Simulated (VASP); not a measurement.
All values below come from PBE GGA, VASP's PBE PAW potentials (set 64) (plane waves; VASP).

The input files of a VASP run:

File KPOINTS:
```
Regular mesh
0
Gamma
 6 6 6
```

### INCAR
```
ALGO=Normal
EDIFF=1E-7
ENCUT=400
GGA=PE
ISIF=2
ISMEAR=-5
LASPH=.True.
LCHARG=.True.
LEFG=.True.
LORBIT=11
LREAL=.False.
LWAVE=.False.
NEDOS=601
NELM=100
PREC=Accurate
SYSTEM=K2S
```

**POSCAR**
```
K2S
1
    0.0000000000     3.7297298228     3.7297298228
    3.7297298228     0.0000000000     3.7297298228
    3.7297298228     3.7297298228    -0.0000000000
K S
2 1
Direct
  0.2500000000   0.2500000000   0.2500000000
  0.7500000000   0.7500000000   0.7500000000
  0.0000000000   0.0000000000   1.0000000000
```

POTCAR, in this order: K_sv S (PBE.64 set). Program: vasp_std.

The resulting files:

File OSZICAR:
```
       N       E                     dE             d eps       ncg     rms          rms(c)
DAV:   1     0.139944080912E+03    0.13994E+03   -0.99196E+03   512   0.106E+03
DAV:   2    -0.735768620093E+00   -0.14068E+03   -0.13971E+03   624   0.305E+02
DAV:   3    -0.106562051131E+02   -0.99204E+01   -0.99053E+01   992   0.657E+01
DAV:   4    -0.108630107235E+02   -0.20681E+00   -0.20677E+00   728   0.901E+00
DAV:   5    -0.108725199362E+02   -0.95092E-02   -0.95091E-02   872   0.119E+00    0.517E+00
DAV:   6    -0.948459885155E+01    0.13879E+01   -0.42593E+00   616   0.864E+00    0.460E+00
DAV:   7    -0.940349752206E+01    0.81101E-01   -0.10806E+00   648   0.379E+00    0.357E+00
DAV:   8    -0.942002936043E+01   -0.16532E-01   -0.21913E-01   600   0.203E+00    0.535E-01
DAV:   9    -0.941492972287E+01    0.50996E-02   -0.65576E-02   672   0.877E-01    0.504E-01
DAV:  10    -0.942023372826E+01   -0.53040E-02   -0.76340E-03   544   0.399E-01    0.113E-01
DAV:  11    -0.942053434422E+01   -0.30062E-03   -0.24460E-03   664   0.175E-01    0.402E-02
DAV:  12    -0.942079668487E+01   -0.26234E-03   -0.10263E-03   536   0.116E-01    0.591E-02
DAV:  13    -0.942078343016E+01    0.13255E-04   -0.12552E-04   784   0.358E-02    0.150E-02
DAV:  14    -0.942078339589E+01    0.34267E-07   -0.59491E-06   600   0.886E-03    0.344E-03
DAV:  15    -0.942078371500E+01   -0.31911E-06   -0.29867E-07   512   0.341E-03    0.235E-03
DAV:  16    -0.942078389441E+01   -0.17941E-06   -0.19439E-07   448   0.203E-03    0.764E-04
DAV:  17    -0.942078389985E+01   -0.54349E-08   -0.17940E-08   528   0.685E-04
   1 F= -.94207839E+01 E0= -.94207839E+01  d E =0.000000E+00
```

### OUTCAR
```
------------------------ aborting loop because EDIFF is reached ----------------------------------------
  FORCE on cell =-STRESS in cart. coord.  units (eV):
  Direction    XX          YY          ZZ          XY          YZ          ZX
  --------------------------------------------------------------------------------------
  Total        0.0435553      0.0435553      0.0435553      0.0000000      0.0000000     -0.0000000
  in kB        0.6724950      0.6724950      0.6724950      0.0000000      0.0000000     -0.0000000
  external PRESSURE =       0.6724950 kB  Pullay stress =       0.0000000 kB
  volume of cell :      103.77
      direct lattice vectors                 reciprocal lattice vectors
     0.000000000  3.729729823  3.729729823    -0.134057968  0.134057968  0.134057968
     3.729729823  0.000000000  3.729729823     0.134057968 -0.134057968  0.134057968
     3.729729823  3.729729823  0.000000000     0.134057968  0.134057968 -0.134057968
  FREE ENERGIE OF THE ION-ELECTRON SYSTEM (eV)
  ---------------------------------------------------
  free  energy   TOTEN  =        -9.4207838998 eV

  energy  without entropy=       -9.4207838998  energy(sigma->0) =       -9.42078390

 total charge

# of ion       s       p       d       tot
------------------------------------------
    1        1.965   5.574   0.033   7.573
    2        1.965   5.574   0.033   7.573
    3        1.315   2.391   0.000   3.706
--------------------------------------------------
tot          5.246  13.540   0.067  18.853
```
(Selected blocks of OUTCAR.)

The compound is K2S in the antifluorite structure. It was relaxed first.
